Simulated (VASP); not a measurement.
```
CELL_PARAMETERS angstrom
      3.91351     2.25947     2.67964
     -3.91351     2.25947     2.67964
      0.00000    -4.51894     2.67964
ATOMIC_POSITIONS crystal
  Cs 0.50000 0.50000 0.50000
  Sb 0.00000 0.00000 0.00000
  F  0.69557 0.07819 0.81084
  F  0.30443 0.92181 0.18916
  F  0.81084 0.69557 0.07819
  F  0.18916 0.30443 0.92181
  F  0.07819 0.81084 0.69557
  F  0.92181 0.18916 0.30443
```

Calculation: LDA (Ceperley-Alder, Perdew-Zunger), VASP's LDA PAW potentials (set 64) (plane waves; VASP). Settings: 400 eV cut-off, 5×5×5 Γ-centred mesh, Gaussian smearing of 0.010 eV, potentials Cs_sv Sb F.

At this cut-off the stress carries a Pulay error, which pulls relaxed volumes low.

Question: Estimate the energy per atom (σ→0), pressure, largest force.

Answer: 
```json
{
  "energy per atom (σ→0)": "-5.058 eV/atom",
  "pressure": "-8.85 GPa",
  "largest_force": "0.100 eV/Å"
}
```

Only differences to runs with the same potentials and settings are physical.

The structure comes from a computed database's CsSbF6 entry (R-3); how it stands against other phases isn't given here. The cell was not relaxed at this level.
